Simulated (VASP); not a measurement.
```xyz
10
Lattice="5.0796 0.0000 0.0000 3.3864 3.7861 0.0000 0.0000 0.0000 24.4848" Properties=species:S:1:pos:R:3 pbc="T T T"
Ag     5.5029     2.4610     8.0691
Ag     8.0427     3.5968     8.9965
Ag     2.1165     0.9465     9.9239
Ag     4.6563     2.0824    10.8513
Ag     7.1961     3.2182    11.7787
Ag     1.2699     0.5679    12.7061
Ag     3.8097     1.7037    13.6335
Ag     6.3495     2.8396    14.5609
Ag     0.4233     0.1893    15.4883
Ag     2.9631     1.3251    16.4157
```

Level of theory: PBE GGA, VASP's PBE PAW potentials (set 64) (plane waves; VASP 6.6.1). Run with PREC = Normal, EDIFF = 1E-5, 400 eV cut-off, 7×7×1 Γ-centred mesh, first-order Methfessel-Paxton smearing of 0.10 eV, potentials Ag.

Problem. The ions are relaxed. Which structure does the run end with?

Solution. 
```xyz
10
Lattice="5.0796 0.0000 0.0000 3.3864 3.7861 0.0000 0.0000 0.0000 24.4848" Properties=species:S:1:pos:R:3 pbc="T T T"
Ag     5.4903     2.4553     8.1778
Ag     8.0444     3.5976     8.9707
Ag     2.1350     0.9548     9.8583
Ag     4.6400     2.0751    10.8652
Ag     7.1813     3.2116    11.7858
Ag     1.2847     0.5746    12.6991
Ag     3.8260     1.7111    13.6196
Ag     6.3310     2.8313    14.6265
Ag     0.4216     0.1885    15.5142
Ag     2.9757     1.3308    16.3070
```

Problem. How much energy does the relaxation gain?

Solution. The energy (σ→0) changes by -6.3 meV/atom, in 7 ionic steps.

```json
[
 {"step": "1", "E(σ→0) (eV)": "-24.9910", "max force (eV/Å)": "0.369", "pressure (GPa)": "-1.06", "volume (Å³)": "470.89"},
 {"step": "2", "E(σ→0) (eV)": "-25.0110", "max force (eV/Å)": "0.308", "pressure (GPa)": "-1.03", "volume (Å³)": "470.89"},
 {"step": "3", "E(σ→0) (eV)": "-25.0443", "max force (eV/Å)": "0.100", "pressure (GPa)": "-0.91", "volume (Å³)": "470.89"},
 {"step": "4", "E(σ→0) (eV)": "-25.0458", "max force (eV/Å)": "0.133", "pressure (GPa)": "-0.86", "volume (Å³)": "470.89"},
 {"step": "5", "E(σ→0) (eV)": "-25.0501", "max force (eV/Å)": "0.078", "pressure (GPa)": "-0.85", "volume (Å³)": "470.89"},
 {"step": "6", "E(σ→0) (eV)": "-25.0526", "max force (eV/Å)": "0.046", "pressure (GPa)": "-0.82", "volume (Å³)": "470.89"},
 {"step": "7", "E(σ→0) (eV)": "-25.0536", "max force (eV/Å)": "0.028", "pressure (GPa)": "-0.80", "volume (Å³)": "470.89"}
]
```

The cell is a thin slab with vacuum, built from Ag (fcc): (210) face.
